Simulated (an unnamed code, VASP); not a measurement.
**Zn2SeS (ordered alloy, x = 0.5, built in the cubic cell of 8 atoms (invented)): VASP beside the unnamed code**

Aim: how closely do two programs agree when they are given the same cell, functional and k mesh? The cell is generated by rule, not measured, and may not be a known phase. The cell is taken from a series of runs on this material, whose earlier steps may have relaxed, scaled, displaced or heated it; both programs get it as it stands.

Calculated with the unnamed code; plane waves, with VASP 6.6.1 beside it; r2SCAN.

**1. Starting point**

The structure is tetragonal, space group P-4m2 (No. 115). Conventional cell: a = 3.908 Å, b = 3.908 Å, c = 5.527 Å, α = 90.00°, β = 90.00°, γ = 90.00°. Se has 4 Zn at 2.44 Å nearest. Nearest to S lie 4 Zn at 2.35 Å. Nearest to Zn lie 2 S at 2.35 Å and 2 Se at 2.44 Å. Farther neighbours and most contacts between anions are not listed.

As a file:

```cif
data_structure
_symmetry_space_group_name_H-M 'P 1'
_symmetry_Int_Tables_number 1
_cell_length_a 3.9079
_cell_length_b 3.9079
_cell_length_c 5.5267
_cell_angle_alpha 90.000
_cell_angle_beta 90.000
_cell_angle_gamma 90.000
_cell_volume 84.40
loop_
_atom_site_label
_atom_site_type_symbol
_atom_site_fract_x
_atom_site_fract_y
_atom_site_fract_z
_atom_site_occupancy
Se1 Se 0.00000 0.00000 0.00000 1
S2 S 0.50000 0.50000 0.50000 1
Zn3 Zn 0.00000 0.50000 0.73704 1
Zn4 Zn 0.50000 0.00000 0.26296 1
```

**2. VASP: relaxation of cell and atoms, r2SCAN, pair 1**

The relaxed volume is the usual yardstick between codes: in a stiff, nearly cubic crystal its relative difference is about their pressure difference at one cell divided by the bulk modulus.

Lines of VASP's logs that name or quote its potential files are left out.

File INCAR:

```
SYSTEM = Zn2SeS
PREC = Accurate
ENCUT = 550
EDIFF = 1E-07
NELM = 120
ISMEAR = 0
SIGMA = 0.02
LREAL = .FALSE.
ALGO = Normal
METAGGA = R2SCAN
LASPH = .TRUE.
NBANDS = 24
LORBIT = 11
LWAVE = .FALSE.
LCHARG = .FALSE.
ISIF = 3
IBRION = 2
NSW = 80
EDIFFG = -0.005
GGA_COMPAT = .FALSE.
NELMIN = 4
EFERMI = MIDGAP
LMIXTAU = .TRUE.
KPAR = 2
```

File POSCAR:

```
Zn2SeS
1.0
    3.9079390000      0.0000000000      0.0000000000
    0.0000000000      3.9079390000      0.0000000000
    0.0000000000      0.0000000000      5.5266660000
Se S Zn
1 1 2
Direct
    0.0000000000      0.0000000000      0.0000000000
    0.4999998721      0.4999998721      0.5000000000
    0.0000000000      0.4999998721      0.7370373024
    0.4999998721      0.0000000000      0.2629625166
```

File KPOINTS:

```
Automatic mesh
0
Gamma
6 6 4
0 0 0
```

The projector-augmented-wave data sets are Se, S and Zn (PBE family, release 64).

Command:

```bash
$ mpirun -np 2 vasp_std
```

Numbers of over 12 decimals in the logs are rounded to 6 here.

The program printed:

```text
[banner, memory and clock lines left out]
running    2 mpi-ranks, on    1 nodes
 distrk:  each k-point on    1 cores,    2 groups
 distr:  one band on    1 cores,    1 groups

 POSCAR found type information on POSCAR SeS Zn
 POSCAR found :  3 types and       4 ions
|                                                                             |
|               ----> ADVICE to this user running VASP <----                  |
|                                                                             |
|     You enforced a specific xc type in the INCAR file but a different       |
|     [... a line on the potential file left out ...]
|     I HOPE YOU KNOW WHAT YOU ARE DOING!                                     |
|                                                                             |

 LDA part: xc-table for (None), standard interpolation
 POSCAR, INCAR and KPOINTS ok, starting setup
 FFT: planning ... GRIDC
 FFT: planning ... GRID_SOFT
 FFT: planning ... GRID
 WAVECAR not read
 entering main loop
       N       E                     dE             d eps       ncg     rms          rms(c)
DAV:   1     0.192221322006E+03    0.19222E+03   -0.18234E+04  1440   0.189E+03
DAV:   2    -0.296240848309E+02   -0.22185E+03   -0.21540E+03  1536   0.372E+02
DAV:   3    -0.492419119473E+02   -0.19618E+02   -0.19525E+02  1816   0.109E+02
DAV:   4    -0.495848393785E+02   -0.34293E+00   -0.34273E+00  1624   0.149E+01
DAV:   5    -0.495892501056E+02   -0.44107E-02   -0.44103E-02  1808   0.156E+00    0.873E+00
DAV:   6    -0.454033166510E+02    0.41859E+01   -0.34918E+00  1680   0.465E+01    0.793E+00
DAV:   7    -0.432609557507E+02    0.21424E+01   -0.10278E+00  1472   0.126E+01    0.395E+00
DAV:   8    -0.436335487875E+02   -0.37259E+00   -0.79051E-01  1576   0.621E+00    0.115E+00
DAV:   9    -0.437312305927E+02   -0.97682E-01   -0.18984E-01  1456   0.373E+00    0.781E-01
DAV:  10    -0.436607120519E+02    0.70519E-01   -0.70530E-02  1504   0.241E+00    0.432E-01
DAV:  11    -0.437264381087E+02   -0.65726E-01   -0.50968E-02  1440   0.202E+00    0.133E-01
DAV:  12    -0.437230028316E+02    0.34353E-02   -0.13071E-02  1592   0.911E-01    0.759E-02
DAV:  13    -0.437308523509E+02   -0.78495E-02   -0.39544E-03  1496   0.483E-01    0.427E-02
DAV:  14    -0.437313249350E+02   -0.47258E-03   -0.96502E-04  1592   0.280E-01    0.332E-02
DAV:  15    -0.437315613339E+02   -0.23640E-03   -0.45656E-04  1568   0.173E-01    0.136E-02
DAV:  16    -0.437315464244E+02    0.14910E-04   -0.10206E-04  1704   0.743E-02    0.155E-02
DAV:  17    -0.437316247568E+02   -0.78332E-04   -0.49757E-05  1552   0.638E-02    0.779E-03
DAV:  18    -0.437316309167E+02   -0.61599E-05   -0.50601E-06  1800   0.206E-02    0.314E-03
DAV:  19    -0.437316313858E+02   -0.46912E-06   -0.43133E-07  1512   0.693E-03    0.297E-03
DAV:  20    -0.437316310242E+02    0.36166E-06   -0.61559E-07  1560   0.547E-03    0.120E-03
DAV:  21    -0.437316312195E+02   -0.19534E-06   -0.16576E-07  1104   0.437E-03    0.333E-04
DAV:  22    -0.437316312288E+02   -0.92637E-08   -0.15133E-08   880   0.133E-03
   1 F= -.43731631E+02 E0= -.43731631E+02  d E =-.437316E+02
[...]
2 F= -.43731646E+02 E0= -.43731646E+02  d E =-.152128E-04
[...]
3 F= -.43731637E+02 E0= -.43731637E+02  d E =-.529583E-05
 curvature:  -0.84 expect dE=-0.129E-04 dE for cont linesearch -0.192E-07
 trial: gam= 0.43297 g(F)=  0.195E-05 g(S)=  0.134E-04 ort =-0.927E-06 (trialstep = 0.114E+01)
 search vector abs. value=  0.216E-04
 bond charge predicted
       N       E                     dE             d eps       ncg     rms          rms(c)
DAV:   1    -0.437317168254E+02   -0.80306E-04   -0.51383E-03  1712   0.725E-01    0.731E-02
DAV:   2    -0.437316922809E+02    0.24545E-04   -0.44620E-04  1720   0.383E-01    0.304E-02
DAV:   3    -0.437316784786E+02    0.13802E-04   -0.17110E-05  1664   0.341E-02    0.153E-02
DAV:   4    -0.437316705131E+02    0.79655E-05   -0.95089E-06  1536   0.252E-02    0.550E-03
DAV:   5    -0.437316677282E+02    0.27849E-05   -0.59623E-06  1488   0.208E-02    0.237E-03
DAV:   6    -0.437316689646E+02   -0.12365E-05   -0.17863E-06  1488   0.129E-02    0.824E-04
DAV:   7    -0.437316687985E+02    0.16611E-06   -0.29955E-07  1264   0.635E-03    0.608E-04
DAV:   8    -0.437316690258E+02   -0.22732E-06   -0.58011E-08  1032   0.275E-03    0.249E-04
DAV:   9    -0.437316689526E+02    0.73250E-07   -0.19864E-08   784   0.155E-03
   4 F= -.43731669E+02 E0= -.43731669E+02  d E =-.324280E-04
 trial-energy change:   -0.000032  1 .order   -0.000009   -0.000017   -0.000001
 step:   1.1468(harm=  1.2419)  dis= 0.00062  next Energy=   -43.731669 (dE=-0.324E-04)
 reached required accuracy - stopping structural energy minimisation
```

Parts of OUTCAR (step 2):

```text
ion  position               nearest neighbor table
   1  0.000  0.000  0.000-   4 2.44   3 2.44   4 2.44   3 2.44
   2  0.500  0.500  0.500-   3 2.35   4 2.35   3 2.35   4 2.35
   3  0.000  0.500  0.737-   2 2.35   2 2.35   1 2.44   1 2.44
   4  0.500  0.000  0.263-   2 2.35   2 2.35   1 2.44   1 2.44

  LATTYP: Found a simple tetragonal cell.
 ALAT       =     3.9079390000
 C/A-ratio  =     1.4142150121

 Subroutine GETGRP returns: Found  8 space group operations
 (whereof  8 operations were pure point group operations)

The static configuration has the point symmetry D_2d.

 Found     30 irreducible k-points:

   k-points           NKPTS =     30   k-points in BZ     NKDIM =     30   number of bands    NBANDS=     24

   dimension x,y,z NGX =    30 NGY =   30 NGZ =   42
   dimension x,y,z NGXF=    60 NGYF=   60 NGZF=   84

   ENCUT  =  550.0 eV  40.42 Ry    6.36 a.u.   7.47  7.47 10.57*2*pi/ulx,y,z

   NELECT =      36.0000    total number of electrons

 k-points in reciprocal lattice and weights: Automatic mesh
   0.00000000  0.00000000  0.00000000       0.007
   0.16666667  0.00000000  0.00000000       0.028
   0.33333333  0.00000000  0.00000000       0.028
   0.50000000  0.00000000  0.00000000       0.014
   0.16666667  0.16666667  0.00000000       0.028
   0.33333333  0.16666667  0.00000000       0.056
   0.50000000  0.16666667  0.00000000       0.028
   0.33333333  0.33333333  0.00000000       0.028
   0.50000000  0.33333333  0.00000000       0.028
[...]
0.50000000  0.33333333  0.50000000       0.028
   0.50000000  0.50000000  0.50000000       0.007

 average (electrostatic) potential at core
       1 -59.9072       2 -92.0891       3 -42.2155       4 -42.2155

 E-fermi :   2.7291

 k-point     1 :       0.0000    0.0000    0.0000
  band No.  band energies     occupation
    ...
     14      -0.7340      2.00000
     15      -0.7340      2.00000
     16       1.5783      2.00000
     17       1.6464      2.00000
     18       1.6464      2.00000
     19       3.8117      0.00000
     20       5.1633      0.00000
     21       5.7294      0.00000
     22       8.2069      0.00000
     23       8.2069      0.00000
    ...

 k-point     2 :       0.1667    0.0000    0.0000
  band No.  band energies     occupation
    ...
     14      -1.3235      2.00000
     15      -0.5486      2.00000
     16       0.4071      2.00000
     17       1.1676      2.00000
     18       1.5684      2.00000
     19       4.7866      0.00000
     20       5.6375      0.00000
     21       6.7586      0.00000
     22       7.9520      0.00000
     23       8.4097      0.00000
    ...

 k-point     3 :       0.3333    0.0000    0.0000
  band No.  band energies     occupation
    ...
     14      -1.7229      2.00000
     15      -1.2076      2.00000
     16      -0.0824      2.00000
     17       0.1356      2.00000
     18       1.3083      2.00000
     19       5.8374      0.00000
     20       6.3541      0.00000
     21       7.9711      0.00000
     22       8.5322      0.00000
     23       8.9446      0.00000
    ...

  Total       -0.0004259     -0.0004259     -0.0058961      0.0000000      0.0000000      0.0000000
  in kB       -0.0080808     -0.0080808     -0.1118663      0.0000000      0.0000000      0.0000000
  external PRESSURE =      -0.0426760 kB  Pullay stress =       0.0000000 kB

  energy-cutoff  :      550.00
  volume of cell :       84.45
      direct lattice vectors                 reciprocal lattice vectors
     3.909742733  0.000000000  0.000000000     0.255771305  0.000000000  0.000000000
     0.000000000  3.909742733  0.000000000     0.000000000  0.255771305  0.000000000
    -0.000000000  0.000000000  5.524312315    -0.000000000  0.000000000  0.181018006

 POSITION                                       TOTAL-FORCE (eV/Angst)
 -----------------------------------------------------------------------------------
      0.00000      0.00000      0.00000         0.000000      0.000000      0.000000
      1.95487      1.95487      2.76216        -0.000000      0.000000      0.000000
      3.90974      1.95487      4.06977         0.000000      0.000000      0.000695
      1.95487      0.00000      1.45454         0.000000      0.000000     -0.000695
 -----------------------------------------------------------------------------------
    total drift:                                0.000328      0.000328      0.000192

  FREE ENERGIE OF THE ION-ELECTRON SYSTEM (eV)
  ---------------------------------------------------
  free  energy   TOTEN  =       -43.7316689526 eV

  energy  without entropy=      -43.7316689526  energy(sigma->0) =      -43.73166895

 reached required accuracy - stopping structural energy minimisation

 total charge
# of ion       s       p       d       tot
------------------------------------------
    1        1.429   2.503   0.031   3.963
    2        1.304   2.452   0.000   3.756
    3        0.506   0.461   9.811  10.777
    4        0.506   0.461   9.811  10.777
--------------------------------------------------
tot          3.744   5.876  19.652  29.273

[... 3 further parts left out ...]
```

**3. The unnamed code: relaxation of cell and atoms, r2SCAN, pair 1**

The unnamed code runs on its PAW soft_1 files.

The same cell, functional, mesh and smearing now go to the unnamed code, which takes its cutoff from its data sets.

File input.yaml:

```yaml
crystal:
  lattice:
    - [3.9079389824, 0.0, 0.0]
    - [0.0, 3.9079389824, 0.0]
    - [0.0, 0.0, 5.5266659069]
  atoms:
    - { symbol: Se, position: [0.0, 0.0, 0.0] }
    - { symbol: S, position: [0.5, 0.5, 0.5] }
    - { symbol: Zn, position: [0.0, 0.5, 0.7370373998] }
    - { symbol: Zn, position: [0.5, 0.0, 0.2629626002] }
kpoints:
  mp_grid: { grid: [6, 6, 4] }
hamiltonian:
  xc: r2scan
  pseudopotentials: { kind: paw, paw: { folder: soft_1 } }
scf:
  occupations: { method: gaussian, width: 0.02 }
output:
  forces: true
  stress: true
  eigenvalues: true
  write_density: true
  write_potential: true
  elf: true
  volumetric_format: npy
relax:
  adjacent_minimum: "off"
  f_tol: 0.005
  max_steps: 80
  cell: { stress_tol: 0.05 }
```

Command:

```bash
$ dft run input.yaml --threads 4 --pin off --max-ram 9216MiB --backend cpu --events-out ev --progress --plain --runs-dir out
```

The program printed:

```text
Engine: dft, x86_64-unknown-linux-gnu
Pseudopotentials: kind: paw
Pseudopotential: Se, paw, valence charge 16, recommended cutoff 500 eV (meta_gga), soft_1/Se.paw
Pseudopotential: S, paw, valence charge 6, recommended cutoff 500 eV (meta_gga), soft_1/S.paw
Pseudopotential: Zn, paw, valence charge 12, recommended cutoff 500 eV (meta_gga), soft_1/Zn.paw
Functional definition: r2SCAN
  parameter k0 = 0.174
  parameter k1 = 0.065
  parameter a1 = 4.9479
  exchange = r2scan_x(k0 = k0, k1 = k1, a1 = a1)
  correlation = r2scan_c
Crystal: 4 atoms, lattice volume = 84.403 Å³
Basis set: ecut = 500 eV, 2157 PW (Γ), exchange–correlation on 120×120×180 points (64 copies of the dense FFT grid, shifted against one another)
Bands: 28, of which v1, the nominal top of the filled ones, is band 23 counted from 1 (22 counted from 0)
Symmetry: 8 space group operations
Space group: P-4m2 (ITA 115), of the structure as read, at distance tolerance 4.4e-5 Å
k-points: 30 of 144 (time reversal used)
Non-local potential: Se, projectors of the file, l = 0: 2, l = 1: 2, l = 2: 3, l = 3: 1
Non-local potential: S, projectors of the file, l = 0: 2, l = 1: 2, l = 2: 1
Non-local potential: Zn, projectors of the file, l = 0: 2, l = 1: 2, l = 2: 3, l = 3: 1
PAW form: soft (Blöchl's): semilocal exchange-correlation on the pseudo side does not see the compensation charge
PAW frozen core: Se, regenerated for the run's functional (the file was generated under x = pbe(κ = 0.804, μ = 0.219515), c = pbe(β = 0.066725))
PAW frozen core: S, regenerated for the run's functional (the file was generated under x = pbe(κ = 0.804, μ = 0.219515), c = pbe(β = 0.066725))
PAW frozen core: Zn, regenerated for the run's functional (the file was generated under x = pbe(κ = 0.804, μ = 0.219515), c = pbe(β = 0.066725))
PAW one-centre angular grid: Se, 590 points (default); XC on 160 Gauss nodes
PAW one-centre angular grid: S, 302 points (default); XC on 160 Gauss nodes
PAW one-centre angular grid: Zn, 590 points (default); XC on 160 Gauss nodes
Initial density: superposition of atomic densities (chi_scale 0.1, normalization cell, long waves kept (reshape's long-wave potential 0.03 eV rms))
Initial wavefunctions: pseudopotential atomic-orbital guess
Functional: x = r2scan, c = r2scan; τ floored in thin density (d = 2e-4 eV/Å³)
SCF iter   1: F=—  HF=-13039.400102 eV  |F-HF|=—  |Δ(HF+E_count)|=         —  Δρ=6.67e-2  dr2=2.20e0  dr2_τ=2.11e-2  ethr=3.10e-3  ⟨swp⟩=7.1  Hψ=4254  notcnv=0
preconditioner: auto → Resta (q_TF=auto, 2.466 Å⁻¹)  ε∞=4.8  [insulator: Δε(μ)=1.874 eV  Ē_g=12.374 eV  σ=0.020 eV  W_gap=1.00  n_scr=20 (ndim 8)  ℏωp=24.3 eV  f_vac=0.013  D(μ)=0.00/eV (n_scr^D=0)  ε∞_Penn≈4.8]
SCF iter   2: F=—  HF=-13038.969266 eV  |F-HF|=—  |Δ(HF+E_count)|=   4.31e-1  Δρ=1.95e-2  dr2=2.49e-1  dr2_τ=4.39e-3  ethr=3.10e-3  ⟨swp⟩=2.5  Hψ=1701  notcnv=0  defer=30
SCF iter   3: F=—  HF=-13038.926777 eV  |F-HF|=—  |Δ(HF+E_count)|=   4.25e-2  Δρ=1.39e-2  dr2=1.10e-1  dr2_τ=9.26e-4  ethr=5.42e-4  ⟨swp⟩=2.1  Hψ=1685  notcnv=0  defer=30
SCF iter   4: F=—  HF=-13038.922322 eV  |F-HF|=—  |Δ(HF+E_count)|=   4.45e-3  Δρ=4.45e-3  dr2=1.12e-2  dr2_τ=1.11e-4  ethr=2.39e-4  ⟨swp⟩=3.0  Hψ=1473  notcnv=0  defer=30
SCF iter   5: F=—  HF=-13038.925577 eV  |F-HF|=—  |Δ(HF+E_count)|=   3.25e-3  Δρ=9.79e-4  dr2=6.73e-4  dr2_τ=5.47e-5  ethr=2.43e-5  ⟨swp⟩=2.0  Hψ=1680  notcnv=0  defer=30
SCF iter   6: F=—  HF=-13038.925572 eV  |F-HF|=—  |Δ(HF+E_count)|=   4.52e-6  Δρ=4.88e-4  dr2=1.23e-4  dr2_τ=1.84e-6  ethr=1.46e-6  ⟨swp⟩=2.0  Hψ=1500  notcnv=0  defer=30
SCF iter   7: F=—  HF=-13038.925625 eV  |F-HF|=—  |Δ(HF+E_count)|=   5.27e-5  Δρ=1.87e-4  dr2=2.56e-5  dr2_τ=3.26e-7  ethr=2.68e-7  ⟨swp⟩=2.0  Hψ=1497  notcnv=0  defer=30
SCF iter   8: F=—  HF=-13038.925621 eV  |F-HF|=—  |Δ(HF+E_count)|=   4.19e-6  Δρ=7.29e-5  dr2=1.88e-6  dr2_τ=2.41e-8  ethr=5.56e-8  ⟨swp⟩=2.0  Hψ=1500  notcnv=0  defer=30
SCF iter   9: F=-13038.925622 eV  HF=-13038.925622 eV  |F-HF|=2.24e-8  |Δ(HF+E_count)|=   1.25e-6  Δρ=1.24e-5  dr2=6.99e-8  dr2_τ=3.25e-9  ethr=2.17e-10  ⟨swp⟩=14.7  Hψ=7214  notcnv=0
SCF 1 converged in 9 iterations: F = -13038.925622 eV  dr2 = 6.99e-8
  greatest PAW one-centre occupation: 1.000 electrons in one spin orbital (limit 2), on the Se atom at site 0 (counted from 0), in its partial waves of l = 2
relax step   1: F+E_penalty+E_count = -13038.92562200 eV  Δ(F+E_penalty+E_count) = +0.000e0 eV  max|allowed force component| = 3.953e-3 eV/Å  Δτ_max = 0.0000 Å  P = +0.053 GPa  Ω = 84.403 Å³  (9 SCF iters, dr2 threshold 1.00e-7 eV, accepted)
[...]
relax step   2: F+E_penalty+E_count = -13038.92562716 eV  Δ(F+E_penalty+E_count) = -5.160e-6 eV  max|allowed force component| = 2.112e-3 eV/Å  Δτ_max = 0.0002 Å  P = +0.018 GPa  Ω = 84.445 Å³  energy of the carried Pulay correction = -1.228e-5 eV  (5 SCF iters, dr2 threshold 1.14e-8 eV, accepted)
[...]
relax step   3: F+E_penalty+E_count = -13038.92564152 eV  Δ(F+E_penalty+E_count) = -1.435e-5 eV  max|allowed force component| = 2.119e-3 eV/Å  Δτ_max = 0.0000 Å  P = +0.018 GPa  Ω = 84.445 Å³  stress off target by 2.32e-2 GPa  SCF on the basis re-selected at this cell (its energy is not comparable with the rows above)  (6 SCF iters)
basis re-selected at this cell: Δ(F+E_penalty+E_count) = -1.435e-5 eV, ΔP = +0.000 GPa vs the last step (what re-selecting the basis moved, of the pressure what is left beyond the Pulay correction that the steps carried, after the strain that the cell walked since its last selection, with what the two solves' SCF thresholds leave and, on support functions, any second-order correction that the steps lacked; it is no m [...]
SCF converged after 6 iterations
Free energy (F): -13038.925642 eV
Harris-Foulkes:  -13038.925642 eV  (|F-HF|=1.82e-12)
Internal energy: -13038.925642 eV  (E = F + TS)
E sigma→0 (E₀):  -13038.925642 eV
Fermi energy:    7.090453 eV
--- Per-component energies (eV) ---
  E_band       = -407.395759
  E_kinetic    = 508.840798
  E_local      = -7276.554742  (includes V_loc(G=0)·N_el)
  E_nonlocal   = 1333.328562
  E_hartree    = 3192.281675
  E_xc         = -304.476164
  E_vxc        = -288.669271  (∫ρ·V_xc dr)
  E_paw        = -6591.589974  (= ΣΔE_a)
  E_vpaw       = -1083.106880  (= ΣTr[D̂ρ^β])
  E_aug_tail   = 0.000142  (compensation charges beyond the density's cutoff)
  E_vtau       = 14.202237  (kinetic-family band-sum trace: ∫τ·v_τ [+ j·A + Jᵃ·Aᵃ] dr)
  E_ewald      = -3898.516178
  E_core_change = -2.239760  (= ΣΔE_core)
  E_smearing   = -0.000000  (= −TS)
  E_closure    = 0.000000  (closes the sum)
  Σ components = -13038.925642   (vs F -13038.925642, Δ=0.00e0)
--- Forces (eV/Å), atoms counted from 1 ---
  atom   1  Se    -0.00000000     0.00000000     0.00000000
  atom   2  S     -0.00000000     0.00000000     0.00000000
  atom   3  Zn     0.00000000    -0.00000000     0.00211921
  atom   4  Zn     0.00000000    -0.00000000    -0.00211921
  max |Σ_I F_I| component: 7.03e-17 eV/Å
--- Stress (GPa, compression-positive) ---
        0.023227      -0.000000       0.000000
       -0.000000       0.023227       0.000000
        0.000000       0.000000       0.007369
  P = ⅓ Tr σ = 0.0179 GPa (0.179 kbar)
--- Band table (eV; the first three rows and the last of 30) ---
  k-point 0: bands = [... 19 lower, 3.6328, 5.9444, 6.0099, 6.0099, 8.1709, 9.5262, 10.0934, 12.5574, ... 1 higher]
  k-point 1: bands = [... 19 lower, 3.8885, 4.8210, 5.6071, 5.6071, 9.3417, 9.9018, 10.3655, 11.8420, ... 1 higher]
  k-point 2: bands = [... 19 lower, 4.3326, 4.3326, 5.0317, 5.0317, 10.3842, 10.4561, 10.8572, 10.9472, ... 1 higher]
  k-point 29: bands = [... 19 lower, 3.0671, 3.1455, 3.1455, 3.2788, 11.8616, 11.9288, 12.2600, 12.2600, ... 1 higher]
--- Relaxed structure (2 steps of the walk, 2 accepted, 1 SCFs on fresh bases) ---
  F+E_penalty+E_count = -13038.92564152 eV   max|allowed force component| = 2.119e-3 eV/Å   (the final SCF, on the basis selected at the relaxed cell)
  cell:  # Å, volume = 84.4453 Å³
    - [3.909473, 0, 1.5880038979414658e-19]
    - [0, 3.909473, 0]
    - [2.2457789239553126e-19, 0, 5.525083]
  atoms:
    - { symbol: Se, position: [0, 0, 0] }
    - { symbol: S, position: [0.5, 0.5, 0.5] }
    - { symbol: Zn, position: [0, 0.5, 0.737067] }
    - { symbol: Zn, position: [0.5, 0, 0.262933] }
```

Elapsed: 31 s, on 4 threads of Intel Xeon at 2.50GHz (Skylake/Cascade Lake), shared host; peak memory 0.59 GiB.

(Continued in part 2 of 2.)

[Lines on the potential files, build, host, timing and source positions are cut from VASP's logs without a mark.]

[Logs are printed without paths, hosts, clocks, repeated set-up lines and the standing remarks that a program may print on its own settings, such as how far it seeks lower states.]

[Hosts, paths, dates, database ids (printed as entryN), source tags and the programs' standing remarks are cut or masked in the printed files.]

[VASP runs that did not converge can be left out without a line of their own.]
